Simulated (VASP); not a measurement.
SnSe in the rock-salt structure (space group Fm-3m), not its layered orthorhombic ground state: the formation energy from VASP (plane waves, PAW) at several levels of theory. The references are white tin (β-Sn) and trigonal selenium at the same level; no temperature or zero-point terms are added.    Without a dispersion term in the relaxation, distances and binding between the weakly bound chains of the selenium reference are unreliable, and the formation energy depends on them.

| level | formation energy (eV/atom) |
|---|---|
| PBEsol | -0.432 |
| r2SCAN | -0.472 |

The cell of the PBEsol run:

```cif
data_SeSn
_chemical_formula_sum 'Sn1 Se1'
_space_group_name_H-M_alt 'P 1'
_space_group_IT_number 1
_cell_length_a 4.20577
_cell_length_b 4.20577
_cell_length_c 4.20577
_cell_angle_alpha 60.000
_cell_angle_beta 60.000
_cell_angle_gamma 60.000
loop_
_space_group_symop_operation_xyz
  'x, y, z'
loop_
_atom_site_label
_atom_site_type_symbol
_atom_site_fract_x
_atom_site_fract_y
_atom_site_fract_z
_atom_site_occupancy
Sn1 Sn 0.00000 0.00000 0.00000 1
Se1 Se 0.50000 0.50000 0.50000 1
```

Only levels that ran to the end are used. Left out are those held back, those with too coarse a band path, GW runs whose mesh misses a band edge, hybrids' fits of cells that aren't cubic and levels without matching references; a question may draw on a part of the rest.
